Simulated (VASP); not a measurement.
CdSe (zinc blende) relaxed at rising pressure, in one space group throughout; other phases were not tried. The pressures are those reached. Calculation: LDA (Ceperley-Alder, Perdew-Zunger), VASP's LDA PAW potentials (set 64) (plane waves; VASP).

```tsv
P (GPa)	V (Å³/atom)	k-mesh
0.02	27.327	8×8×8
4.98	25.420	8×8×8
9.95	24.064	8×8×8
19.95	22.149	8×8×8
29.94	20.810	8×8×8
```

The run at 45.02 GPa used a 9×9×9 mesh.

Task: Fit an equation of state and predict the volume at 45.02 GPa.

Result: Least squares on the third-order Birch-Murnaghan form, P = (3B0/2)(y⁷ − y⁵)[1 + (3/4)(B′ − 4)(y² − 1)] with y = (V0/V)^(1/3), gives V0 = 27.334 Å³/atom, B0 = 58 GPa and B′ = 4.6, and so 19.352 Å³/atom. The run gave 19.347 Å³/atom, -0.0 % from the fit.

Pressures at which the relaxation failed are left out.

The compound is CdSe in the zinc blende structure, whereas wurtzite is the usual form. Under pressure real CdSe turns to rock salt, so the compressed zinc blende cells are hypothetical.
